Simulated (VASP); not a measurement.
OSZICAR of a VASP run on Tl2Rh3S2 (space group R-3m):

**OSZICAR**
```
       N       E                     dE             d eps       ncg     rms          rms(c)
DAV:   1     0.607725533221E+03    0.60773E+03   -0.36046E+04  2222   0.114E+03
DAV:   2    -0.112216527838E+02   -0.61895E+03   -0.59916E+03  2052   0.374E+02
DAV:   3    -0.417682928802E+02   -0.30547E+02   -0.29882E+02  2154   0.795E+01
DAV:   4    -0.423629481055E+02   -0.59466E+00   -0.59336E+00  2027   0.106E+01
DAV:   5    -0.423733803975E+02   -0.10432E-01   -0.10426E-01  2218   0.138E+00    0.226E+01
DAV:   6    -0.413065664203E+02    0.10668E+01   -0.48891E+00  2003   0.138E+01    0.112E+01
DAV:   7    -0.410924668972E+02    0.21410E+00   -0.21890E+00  2037   0.893E+00    0.751E+00
DAV:   8    -0.409475882289E+02    0.14488E+00   -0.54210E-01  2007   0.446E+00    0.156E+00
DAV:   9    -0.409447630628E+02    0.28252E-02   -0.39199E-02  2062   0.929E-01    0.530E-01
DAV:  10    -0.409436065923E+02    0.11565E-02   -0.59985E-03  2080   0.446E-01    0.169E-01
DAV:  11    -0.409435769445E+02    0.29648E-04   -0.56401E-04  2013   0.988E-02    0.572E-02
DAV:  12    -0.409435885885E+02   -0.11644E-04   -0.79205E-05  2083   0.440E-02    0.294E-02
DAV:  13    -0.409435879514E+02    0.63707E-06   -0.19297E-05  2033   0.253E-02    0.140E-02
DAV:  14    -0.409435875442E+02    0.40722E-06   -0.18921E-06  1296   0.820E-03
   1 F= -.40943588E+02 E0= -.40878716E+02  d E =-.129743E+00
```

Task: Which electronic solver shows in the log?

Result: It is blocked Davidson (ALGO = Normal, or the opening steps of other solvers). The INCAR had ALGO = Normal.

Task: Can the final energy be trusted as converged?

Result: The run converged. It stopped with EDIFF = 1E-6, NELM = 100 (PBEsol GGA, plane waves, VASP's PBE PAW potentials (set 64)).

The structure comes from a computed database's Tl2Rh3S2 entry (R-3m); how it stands against other phases isn't given here. The cell was not relaxed at this level. The electron count is odd and the run is not spin-polarised, which forces a metal.
